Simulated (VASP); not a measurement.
Consider the following.

```
GaP
1.0
    0.00000     2.80551     2.80551
    2.75050     0.00000     2.80551
    2.75050     2.80551     0.00000
Ga P
1 1
Direct
  0.00000   0.00000   0.00000
  0.25000   0.25000   0.25000
```

Computed with PBE GGA, VASP's PBE PAW potentials (set 64) (plane waves; VASP). Numerical set-up: 480 eV cut-off, 8×8×8 Γ-centred mesh, Gaussian smearing of 0.050 eV, potentials Ga_d P.

Predict the energy per atom (σ→0), pressure, band gap (on the k-mesh) with the smallest direct gap where there is one.

```yaml
band gap (on the k-mesh): 1.21 eV
smallest direct gap (on the k-mesh): 1.21 eV
energy per atom (σ→0): -4.555 eV/atom
pressure: -2.63 GPa
```

Total energies compare only between runs with the same potentials, cut-off and functional.

The compound is GaP in the zinc blende structure. This cell was strained or had an atom moved on purpose.
